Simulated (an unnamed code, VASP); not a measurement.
Two plane-wave programs on CdP2C

POSCAR

```
CdP2C
1.0
    2.8780504675      0.0000000000      0.0000000000
   -1.4390252338      2.4924648183      0.0000000000
    0.0000000000      0.0000000000      8.9238033731
Cd C P
1 1 2
Direct
    0.3333333333      0.6666666667      0.0895394088
    0.6666666667      0.3333333333      0.5155916076
    0.3333333333      0.6666666667      0.4212765494
    0.6666666667      0.3333333333      0.7235924341
```

Contents of INCAR.step1:

```
SYSTEM = CdP2C
PREC = Accurate ; ENCUT = 520
EDIFF = 1E-5 ; ISMEAR = -1
SIGMA = 0.02 ; LREAL = .FALSE.
LASPH = .TRUE. ; NELM = 100
ALGO = Normal ; ISIF = 2
LWAVE = .TRUE. ; NBANDS = 21
GGA = PE
```

File INCAR.step2:

```
SYSTEM = CdP2C
PREC = Accurate ; ENCUT = 520
EDIFF = 1E-6 ; ISMEAR = -1
SIGMA = 0.02 ; LREAL = .FALSE.
LASPH = .TRUE. ; NELM = 100
ALGO = Normal ; ISIF = 2
LWAVE = .FALSE. ; LCHARG = .TRUE.
GGA = PE ; LHFCALC = .TRUE.
HFSCREEN = 0.2079 ; PRECFOCK = Normal
LELF = .TRUE. ; LVHAR = .TRUE.
NBANDS = 21 ; ISTART = 1
```

KPOINTS

```
Automatic mesh
0
G
  6 6 2
  0 0 0
```

Input for the unnamed code:

```yaml
crystal:
  lattice:
    - [2.8780504675, 0.0, 0.0]
    - [-1.4390252338, 2.4924648183, 0.0]
    - [0.0, 0.0, 8.9238033731]
  atoms:
    - { symbol: Cd, position: [0.3333333333, 0.6666666667, 0.0895394088] }
    - { symbol: C, position: [0.6666666667, 0.3333333333, 0.5155916076] }
    - { symbol: P, position: [0.3333333333, 0.6666666667, 0.4212765494] }
    - { symbol: P, position: [0.6666666667, 0.3333333333, 0.7235924341] }
kpoints:
  mp_grid: { grid: [6, 6, 2] }
hamiltonian:
  xc: hse06
scf:
  occupations: { method: fermi_dirac, width: 0.02 }
  n_extra_bands: 5
output:
  forces: true
  stress: true
  eigenvalues: true
```

The cell was built by a generator and needn't be a form met in nature.

Alike in both runs: task single point; functional HSE06; k mesh 6 × 6 × 2; occupations fermi-dirac, width 0.02 eV; no spin polarisation.

|  | VASP | unnamed code |
| --- | --- | --- |
| version | VASP 6.6.1 | unnamed code |
| potentials or method | VASP PAW PBE potentials, release 64 (Cd, C, P) | plane waves, PAW |
| plane-wave cutoff (eV) | 520 | 420 |
| valence electrons in the cell | 26 | 34 |

```tsv
	VASP	unnamed code	unnamed code less VASP
pressure (GPa)	-0.6	-0.3	+0.29
largest component of the traceless stress (GPa)	0.99	0.83	-0.157
rms of the force components (eV/Å)	0.130	0.095	-0.0347
```

Atom by atom the forces differ by 0.037 eV/Å (rms over components). The two sets of potentials don't hold the same shells in valence. The unnamed code warned: «filled_band_counts_differ_across_k_points».

Caveats: the k mesh is coarse (spacing up to 0.42 Å⁻¹), so the values aren't converged, least of all with exact exchange; the PAW data sets were made with another functional, which shifts forces and pressure a little (VASP).

How long it took:

- unnamed code: 28 s of wall time on 4 threads of an Arm Neoverse N1, started by `dft run input.yaml --threads 4 --pin off --max-ram 3686MiB --backend cpu --events-out ev --progress --plain --runs-dir out`.

Each time is that of a single run on a host shared with other jobs, which can slow it. A run may also have computed things that aren't shown. The unnamed code was a development build. These times show the scale of the cost.
